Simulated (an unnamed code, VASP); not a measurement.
## Cross-check of MgF2 (1T-MgF2, 1 layer) between VASP and the unnamed code

Aim: how closely do two programs agree when they are given the same cell, functional and k mesh? Of the first pair: The structure shown is the start of the unnamed-code relaxation below; VASP solves that cell, so the two are compared at the walk's first step.

Calculated with the unnamed code; plane waves, with VASP 6.6.1 beside it; PBE.

**1. The starting structure**

The cell holds 3 atoms: 2 F and 1 Mg. Its edges and angles: a = 3.100 Å, b = 3.100 Å, c = 16.789 Å, α = 90.0°, β = 90.0°, γ = 120.0°. Vacuum lies along c.

**2. The unnamed code: relaxation, PBE**

The unnamed code runs on its default PAW (the set named soft_2) files.

The two programs are compared at the cell with which this relaxation starts, whose forces are those of its first step.

input.yaml

```yaml
crystal:
  lattice:
    - [3.1, 0.0, 0.0]
    - [-1.55, 2.6846787517, 0.0]
    - [0.0, 0.0, 16.788854382]
  atoms:
    - { symbol: F, position: [0.6666666667, 0.3333333333, 0.446724942] }
    - { symbol: Mg, position: [0.0, 0.0, 0.5] }
    - { symbol: F, position: [0.3333333333, 0.6666666667, 0.553275058] }
kpoints:
  mp_grid: { grid: [12, 12, 1] }
hamiltonian:
  xc: pbe
scf:
  occupations: { method: fermi_dirac, width: 0.05 }
  convergence: { dr2_threshold: 1.0e-08 }
efield:
  axis: 3
  dipole_correction: true
  ramp_position: 0.97
  ramp_width: 0.04
relax:
  f_tol: 0.01
  cell: { fix: [c, alpha, beta] }
output:
  write_potential: true
  write_density: true
  volumetric_format: npy
```

Run with:

```
$ dft run input.yaml --threads 2 --pin off --max-ram 4096MiB --backend cpu --events-out ev --progress --plain --runs-dir out
```

Numbers of over 12 decimals in the logs are rounded to 6 here.

Log:

```text
Warning: relax.cell: scf.convergence.dr2_threshold = 1e-8 eV is looser than the 3e-10 eV advised for a relaxation that steers and ends on the stress (1e-10 eV for each atom of the cell: 3). What an SCF threshold leaves in a stress goes as its square root, and in the free energy as the threshold itself, and one threshold admits the most on a small cell: [figures from the program's tests cut] Set scf.convergence.dr2_threshold to 3e-10 eV or tighter. The threshold is an SCF's pass mark: one that does not reach it within its budget of iterations ends unconverged, or closes short of it on a stop that the run arms, and scf.convergence.dr2_threshold's page says what that costs each kind of run
Engine: dft, aarch64-unknown-linux-gnu
Pseudopotentials: kind: paw
Pseudopotential: F, paw, valence charge 7, recommended cutoff 420 eV (normal), F.paw
Pseudopotential: Mg, paw, valence charge 10, recommended cutoff 420 eV (normal), Mg.paw
Functional definition: PBE
  parameter kappa = 0.804
  parameter beta = 0.066725
  exchange = pbe_x(kappa = kappa, mu = beta*pi^2/3)
  correlation = pbe_c(beta = beta)
Crystal: 3 atoms, lattice volume = 139.725 Å³
Basis set: ecut = 420 eV, 2697 PW (Γ), exchange–correlation on 48×48×240 points (8 copies of the dense FFT grid, shifted against one another)
Bands: 16, of which v1, the nominal top of the filled ones, is band 12 counted from 1 (11 counted from 0)
Symmetry: 6 space group operations
k-points: 19 of 144 (time reversal used)
Non-local potential: F, projectors of the file, l = 0: 2, l = 1: 2, l = 2: 1
Non-local potential: Mg, projectors of the file, l = 0: 3, l = 1: 2, l = 2: 1
PAW form: soft (Blöchl's): semilocal exchange-correlation on the pseudo side does not see the compensation charge
PAW one-centre angular grid: F, 110 points (default); XC on 64 Gauss nodes
PAW one-centre angular grid: Mg, 110 points (default); XC on 64 Gauss nodes
Initial density: superposition of atomic densities (neutral atoms: chi_scale 0, normalization atom), corrected by the library's trained network
Initial wavefunctions: pseudopotential atomic-orbital guess
Functional: x = pbe(κ = 0.804, μ = 0.219515), c = pbe(β = 0.066725)
SCF iter   1: F=—  HF=-3545.214023 eV  |F-HF|=—  |Δ(HF+E_count)|=         —  Δρ=7.62e-4  dr2=1.71e-3  ethr=1.77e-3  p=-0.000 e·Å  D=-3.72e-4 V/Å  ΔV_dip=0.01 eV  dr2_dipole=8.53e-8  V_vac-E_F(+/−)=5.42/5.41 eV  ⟨swp⟩=6.5  Hψ=1782  notcnv=0
efield: sawtooth ramp at fractional position 0.9700 (set: `efield.ramp_position`, or a place that a band, a saddle search or an elastic batch's reference lends), width 0.0400; the density the first Hamiltonian is built on has a dipole p = -0.000 e·Å; the dipole correction subtracts the counter field D = -3.72e-4 V/Å, which shifts the + side's vacuum level by +0.01 eV against the − side's; the planar-averaged density in the ramp window peaks in size at 5.0e-5 e/Å³
preconditioner: auto → none  [insulator: Δε(μ)=7.482 eV  Ē_g=17.707 eV  σ=0.050 eV  W_gap=1.00  n_scr=10 (ndim 8)  ℏωp=12.6 eV  f_vac=0.740  D(μ)=0.00/eV (n_scr^D=0)  ε∞_Penn≈1.5]
SCF iter   2: F=—  HF=-3545.214536 eV  |F-HF|=—  |Δ(HF+E_count)|=   5.13e-4  Δρ=4.25e-4  dr2=2.64e-4  ethr=7.15e-6  p=-0.000 e·Å  D=-1.37e-4 V/Å  ΔV_dip=0.00 eV  dr2_dipole=7.48e-9  V_vac-E_F(+/−)=5.58/5.58 eV  ⟨swp⟩=3.5  Hψ=850  notcnv=0
SCF iter   3: F=—  HF=-3545.214496 eV  |F-HF|=—  |Δ(HF+E_count)|=   3.94e-5  Δρ=2.97e-4  dr2=8.62e-5  ethr=1.10e-6  p=-0.000 e·Å  D=-4.44e-5 V/Å  ΔV_dip=0.00 eV  dr2_dipole=1.13e-9  V_vac-E_F(+/−)=5.68/5.68 eV  ⟨swp⟩=2.0  Hψ=501  notcnv=0
SCF iter   4: F=—  HF=-3545.214500 eV  |F-HF|=—  |Δ(HF+E_count)|=   3.39e-6  Δρ=5.29e-5  dr2=4.22e-6  ethr=3.59e-7  p=-0.000 e·Å  D=-1.59e-5 V/Å  ΔV_dip=0.00 eV  dr2_dipole=1.37e-10  V_vac-E_F(+/−)=5.69/5.69 eV  ⟨swp⟩=2.1  Hψ=460  notcnv=0
SCF iter   5: F=—  HF=-3545.214522 eV  |F-HF|=—  |Δ(HF+E_count)|=   2.29e-5  Δρ=9.24e-6  dr2=6.46e-8  ethr=1.76e-8  p=0.000 e·Å  D=1.40e-6 V/Å  ΔV_dip=-0.00 eV  dr2_dipole=7.24e-13  V_vac-E_F(+/−)=5.71/5.71 eV  ⟨swp⟩=2.0  Hψ=481  notcnv=0
SCF iter   6: F=-3545.214523 eV  HF=-3545.214523 eV  |F-HF|=8.70e-10  |Δ(HF+E_count)|=   8.80e-7  Δρ=1.42e-6  dr2=9.37e-10  ethr=4.17e-11  p=0.000 e·Å  D=2.83e-6 V/Å  ΔV_dip=-0.00 eV  dr2_dipole=3.82e-13  V_vac-E_F(+/−)=5.71/5.71 eV  ⟨swp⟩=9.7  Hψ=1997  notcnv=0
SCF 1 converged in 6 iterations: F = -3545.214523 eV  dr2 = 9.37e-10
  greatest PAW one-centre occupation: 1.000 electrons in one spin orbital (limit 2), on the Mg atom at site 1 (counted from 0), in its partial waves of l = 0
[...]
SCF iter   4: F=—  HF=-3545.241653 eV  |F-HF|=—  |Δ(HF+E_count)|=   1.95e-5  Δρ=9.23e-6  dr2=8.11e-8  ethr=5.80e-9  p=0.000 e·Å  D=1.98e-6 V/Å  ΔV_dip=-0.00 eV  dr2_dipole=4.98e-16  V_vac-E_F(+/−)=5.93/5.93 eV  ⟨swp⟩=2.3  Hψ=444  notcnv=0
SCF iter   5: F=-3545.241653 eV  HF=-3545.241653 eV  |F-HF|=2.14e-9  |Δ(HF+E_count)|=   3.59e-8  Δρ=1.39e-6  dr2=1.40e-9  ethr=4.17e-11  p=0.000 e·Å  D=1.95e-6 V/Å  ΔV_dip=-0.00 eV  dr2_dipole=2.49e-16  V_vac-E_F(+/−)=5.93/5.93 eV  ⟨swp⟩=9.5  Hψ=1956  notcnv=0
SCF 4 converged in 5 iterations: F = -3545.241653 eV  dr2 = 1.40e-9
relax step   4: F+E_penalty+E_count = -3545.24165317 eV  Δ(F+E_penalty+E_count) = +2.620e-4 eV  max|allowed force component| = 2.417e-3 eV/Å  Δτ_max = 0.0005 Å  P = +0.010 GPa  Ω = 140.547 Å³  energy of the carried Pulay correction = -8.657e-4 eV  fix = [c, alpha, beta]  reactions: c -0.025 GPa  (5 SCF iters, accepted)
Initial wavefunctions: pseudopotential atomic-orbital guess (no wavefunctions were taken with the density)
iter 1 solved again at ethr=2.84e-7 eV; its pass at ethr=3.10e-3 eV (dr2=6.82e-5 eV) is discarded
SCF iter   1: F=—  HF=-3545.242498 eV  |F-HF|=—  |Δ(HF+E_count)|=         —  Δρ=3.71e-5  dr2=2.67e-7  ethr=2.84e-7  p=0.000 e·Å  D=1.95e-6 V/Å  ΔV_dip=-0.00 eV  dr2_dipole=2.61e-14  V_vac-E_F(+/−)=5.93/5.93 eV  ⟨swp⟩=4.0  Hψ=2770  notcnv=0
efield: sawtooth ramp at fractional position 0.9700 (set: `efield.ramp_position`, or a place that a band, a saddle search or an elastic batch's reference lends), width 0.0400; the density the first Hamiltonian is built on has a dipole p = 0.000 e·Å; the dipole correction subtracts the counter field D = 1.95e-6 V/Å, which shifts the + side's vacuum level by -0.00 eV against the − side's; the planar-averaged density in the ramp window peaks in size at 1.3e-6 e/Å³
preconditioner: auto → none  [insulator: Δε(μ)=7.439 eV  Ē_g=17.705 eV  σ=0.050 eV  W_gap=1.00  n_scr=10 (ndim 8)  ℏωp=12.5 eV  f_vac=0.737  D(μ)=0.00/eV (n_scr^D=0)  ε∞_Penn≈1.5]
SCF iter   2: F=—  HF=-3545.242539 eV  |F-HF|=—  |Δ(HF+E_count)|=   4.11e-5  Δρ=1.55e-5  dr2=7.42e-8  ethr=1.11e-9  p=0.000 e·Å  D=1.82e-6 V/Å  ΔV_dip=-0.00 eV  dr2_dipole=2.64e-14  V_vac-E_F(+/−)=5.93/5.93 eV  ⟨swp⟩=2.6  Hψ=555  notcnv=0
SCF iter   3: F=—  HF=-3545.242548 eV  |F-HF|=—  |Δ(HF+E_count)|=   9.58e-6  Δρ=7.50e-6  dr2=1.09e-8  ethr=3.09e-10  p=0.000 e·Å  D=1.97e-6 V/Å  ΔV_dip=-0.00 eV  dr2_dipole=9.74e-15  V_vac-E_F(+/−)=5.93/5.93 eV  ⟨swp⟩=2.0  Hψ=418  notcnv=0
iter 4 met the thresholds in force, and the SCF goes on: an eigenvalue changes by 9.43 meV, over its tolerance of 3.16 meV (output.eigenvalues, Limitations)
SCF iter   4: F=-3545.242553 eV  HF=-3545.242553 eV  |F-HF|=9.35e-8  |Δ(HF+E_count)|=   4.28e-6  Δρ=5.50e-7  dr2=1.13e-10  ethr=4.17e-11  p=0.000 e·Å  D=1.90e-6 V/Å  ΔV_dip=-0.00 eV  dr2_dipole=7.69e-16  V_vac-E_F(+/−)=5.93/5.93 eV  ⟨swp⟩=14.1  Hψ=2366  notcnv=0
SCF iter   5: F=-3545.242553 eV  HF=-3545.242553 eV  |F-HF|=4.73e-9  |Δ(HF+E_count)|=   8.88e-8  Δρ=1.05e-7  dr2=5.46e-12  ethr=1.00e-12  p=0.000 e·Å  D=1.93e-6 V/Å  ΔV_dip=-0.00 eV  dr2_dipole=6.19e-15  V_vac-E_F(+/−)=5.93/5.93 eV  ⟨swp⟩=6.3  Hψ=1884  notcnv=0
SCF 5 converged in 5 iterations: F = -3545.242553 eV  dr2 = 5.46e-12
relax step   5: F+E_penalty+E_count = -3545.24255269 eV  Δ(F+E_penalty+E_count) = -8.995e-4 eV  max|allowed force component| = 2.370e-3 eV/Å  Δτ_max = 0.0000 Å  P = +0.024 GPa  Ω = 140.547 Å³  fix = [c, alpha, beta]  reactions: c -0.006 GPa  stress off target by 3.94e-2 GPa on what of the cell is left free  SCF on the basis re-selected at this cell (its energy is not comparable with the rows above)  (5 SCF iters)
basis re-selected at this cell: Δ(F+E_penalty+E_count) = -8.995e-4 eV, ΔP = +0.014 GPa vs the last step (what re-selecting the basis moved, of the pressure what is left beyond the Pulay correction that the steps carried, after the strain that the cell walked since its last selection, with what the two solves' SCF thresholds leave and, on support functions, any second-order correction that the steps lacked; it is no m [...]
WARN: The output density's exchange-correlation potential varies sharply where the density is thin. Do not read a vacuum level from v_tot or v_xc, or from such a field of the output density. On a cell that repeats whose density bears no net charge and no dipole along the vacuum's axis use v_es (v_loc + v_h of the components); under efield.dipole_correction with no amplitude use v_es + v_field, which holds any externa [...]
SCF converged after 5 iterations
an eigenvalue changed by more than its tolerance at an iteration that met the thresholds in force, so the SCF went on 1 time: the last check found none over its tolerance
Free energy (F): -3545.242553 eV
Harris-Foulkes:  -3545.242553 eV  (|F-HF|=4.73e-9)
Internal energy: -3545.242553 eV  (E = F + TS)
E sigma→0 (E₀):  -3545.242553 eV
Fermi energy:    -3.160770 eV
Dipole field:    D = 0.000002 V/Å  (p = 0.000001 e·Å, saw-weighted, corrected)
Work function:   Φ+ = 5.9296 eV   Φ− = 5.9297 eV
Levels:          The Fermi level and band energies are counted from a zero that moves with the ramp; work functions are not
--- Per-component energies (eV) ---
  E_band       = -627.221081
  E_kinetic    = 492.417132
  E_local      = -14547.326819  (includes V_loc(G=0)·N_el)
  E_nonlocal   = 241.636281
  E_hartree    = 6795.127320
  E_xc         = -190.099646
  E_vxc        = -243.890530  (∫ρ·V_xc dr)
  E_paw        = -693.730282  (= ΣΔE_a)
  E_vpaw       = -160.315942  (= ΣTr[D̂ρ^β])
  E_aug_tail   = 0.004185  (compensation charges beyond the density's cutoff)
  E_efield     = 0.000000  (sawtooth field / dipole correction)
  E_vefield    = -0.000007  (∫n·V_field dr)
  E_ewald      = 4356.729277
  E_smearing   = -0.000000  (= −TS)
  E_closure    = 0.000000  (closes the sum)
  Σ components = -3545.242553   (vs F -3545.242553, Δ=0.00e0)
--- Forces (eV/Å), atoms counted from 1 ---
  atom   1  F      0.00000000     0.00000000     0.00236995
  atom   2  Mg     0.00000000    -0.00000000    -0.00000174
  atom   3  F      0.00000000     0.00000000    -0.00236831
  max |Σ_I F_I| component: 9.04e-8 eV/Å
--- Stress (GPa, compression-positive) ---
        0.039357       0.000000       0.000000
        0.000000       0.039357       0.000000
        0.000000       0.000000      -0.006167
  P = ⅓ Tr σ = 0.0242 GPa (0.242 kbar)
--- Band table (eV; the first three rows and the last of 19) ---
  k-point 0: bands = [... 8 lower, -8.0057, -7.3659, -7.3659, -7.2120, 0.4650, 2.0160, 2.7832, 3.8256]
  k-point 1: bands = [... 8 lower, -8.0307, -7.4679, -7.3782, -7.1329, 0.6971, 2.1554, 2.9307, 3.9788]
  k-point 2: bands = [... 8 lower, -8.0970, -7.6775, -7.4123, -7.0212, 1.3307, 2.5681, 3.3715, 4.4283]
  k-point 18: bands = [... 8 lower, -9.1205, -8.0113, -7.2325, -7.2325, 6.5345, 7.1172, 7.1172, 7.3853]
--- Relaxed structure (4 steps of the walk, 4 accepted, 1 SCFs on fresh bases) ---
  F+E_penalty+E_count = -3545.24255269 eV   max|allowed force component| = 2.370e-3 eV/Å   (the final SCF, on the basis selected at the relaxed cell)
  cell:  # Å, volume = 140.5468 Å³
    - [3.109100, 0.0, 0]
    - [-1.554550, 2.692559, 0]
    - [0, 0, 16.788854382]
  atoms:
    - { symbol: F, position: [0.666667, 0.333333, 0.443852] }
    - { symbol: Mg, position: [0, 0, 0.500000] }
    - { symbol: F, position: [0.333333, 0.666667, 0.556148] }
```

It took 7 s on 2 threads of Arm Neoverse V2, shared host; peak memory 0.39 GiB.

Reading the cycles: dr2 is the Hartree energy of the density residual (eV), the measure of convergence; HF is the Harris–Foulkes estimate of the energy, which meets the free energy F at convergence.

(Continued in part 2 of 2.)

[Lines on the potential files, build, host, timing and source positions are cut from VASP's logs without a mark.]

[Logs are printed without paths, hosts, clocks, repeated set-up lines and the standing remarks that a program may print on its own settings, such as how far it seeks lower states.]

[Hosts, paths, dates, database ids (printed as entryN), source tags and the programs' standing remarks are cut or masked in the printed files.]

[VASP runs that did not converge can be left out without a line of their own.]
